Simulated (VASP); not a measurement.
VASP runs on CdPt3 (space group Cmmm) share one base input (PBEsol GGA, plane waves, VASP's PBE PAW potentials (set 64)) and change the settings named in each case.

### INCAR
```
NELM=100   # most electronic steps
EDIFF=1E-6
SIGMA=0.05
LWAVE=.FALSE.
LREAL=.FALSE.   # projection in real space or not
LCHARG=.FALSE.
GGA=PS   # PBEsol
LASPH=.TRUE.
LMAXMIX=6
ENCUT=300   # plane-wave cut-off (eV)
PREC=Accurate
SYSTEM=CdPt3
ALGO=Normal   # blocked Davidson
ISMEAR=-1   # Fermi-Dirac
ISIF=2
```

### POSCAR
```
CdPt3
1
    2.8857250000    -3.9310100000     0.0000000000
    2.8857250000     3.9310100000     0.0000000000
    0.0000000000     0.0000000000     2.8346900000
Cd Pt
1 3
Direct
  0.0000000000   0.0000000000   0.0000000000
  0.5000000000   0.5000000000   0.0000000000
  0.0000000000   0.5000000000   0.5000000000
  0.5000000000   0.0000000000   0.5000000000
```

**KPOINTS**
```
Automatic mesh
0
Gamma
5 5 8
0 0 0
```

POTCAR, in this order: Cd Pt (PBE.64 set). Program: vasp_std.

| change | E(σ→0) (eV/atom) | pressure (GPa) | −TS (eV) |
|---|---|---|---|
| base run | -5.7144 | -5.39 | -0.0179 |
| GGA removed, POTCAR Cd Pt (LDA.64 set) | ___ | ___ | ___ |
| GGA_COMPAT = .FALSE., LNONCOLLINEAR = .TRUE., LSORBIT = .TRUE., MAGMOM = 0.0 0.0 0.0 0.0 0.0 0.0 0.0 0.0 0.0 0.0 0.0 0.0, program vasp_ncl | ___ | ___ | ___ |
| KPOINTS 1×1×1 Γ-centred mesh | -4.8552 | 3.32 | -0.1998 |

**Question.** Fill in the missing entries.

**Answer.** 
- GGA_COMPAT = .FALSE., LNONCOLLINEAR = .TRUE., LSORBIT = .TRUE., MAGMOM = 0.0 0.0 0.0 0.0 0.0 0.0 0.0 0.0 0.0 0.0 0.0 0.0, program vasp_ncl, E(σ→0) (eV/atom): -5.9900
- GGA_COMPAT = .FALSE., LNONCOLLINEAR = .TRUE., LSORBIT = .TRUE., MAGMOM = 0.0 0.0 0.0 0.0 0.0 0.0 0.0 0.0 0.0 0.0 0.0 0.0, program vasp_ncl, pressure (GPa): -5.12
- GGA_COMPAT = .FALSE., LNONCOLLINEAR = .TRUE., LSORBIT = .TRUE., MAGMOM = 0.0 0.0 0.0 0.0 0.0 0.0 0.0 0.0 0.0 0.0 0.0 0.0, program vasp_ncl, −TS (eV): -0.0242
- GGA removed, POTCAR Cd Pt (LDA.64 set), E(σ→0) (eV/atom): -6.1984
- GGA removed, POTCAR Cd Pt (LDA.64 set), pressure (GPa): -9.63
- GGA removed, POTCAR Cd Pt (LDA.64 set), −TS (eV): -0.0183

Energies of different potentials or functionals have different zeros. At this cut-off the stress carries a Pulay error, which pulls relaxed volumes low.

The structure comes from a computed database's CdPt3 entry (Cmmm); how it stands against other phases isn't given here. The cell was not relaxed at this level, and it may have been scaled.
